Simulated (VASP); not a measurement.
Runs of VASP 6.6.1 on Cu5C2. The cell holds a slab with vacuum, 7 atoms: a = 2.556 Å, b = 2.556 Å, c = 24.748 Å, α = 90.00°, β = 90.00°, γ = 120.00°. The cell was built by a generator and needn't be a form met in nature.

```csv
level,potentials or basis,gap on the mesh (eV),largest force (eV/Å)
PBE+TS,"VASP PAW PBE potentials, release 64 (Cu, C)",none,(a)
PBE+D3(BJ),"VASP PAW PBE potentials, release 64 (Cu, C)",none,0.16
LDA,"VASP PAW LDA potentials, release 64 (Cu, C)",none,0.49
PBE,"VASP PAW PBE potentials, release 64 (Cu, C)",none,0.05
PBE+D4,"VASP PAW PBE potentials, release 64 (Cu, C)",none,0.16
```

Alike in all rows: task single point; no spin polarisation; cell as given; k mesh 12 × 12 × 1; cutoff (eV) 520; smearing fermi-dirac 0.05 eV.

Estimate the missing entries.

(a) 0.17.

Caveats: atom-pairwise D2, TS and ULG terms overbind metals (some runs).

A gap of «none» marks a metal or a gap under the smearing width.

Cost: 5 timed runs behind this (inputs of 7 atoms) took 1.7 to 2 min of wall time each (median 1.9 min), on one MPI rank of Intel Xeon 6975P-C (Granite Rapids). The hosts were shared, so the times are rough.
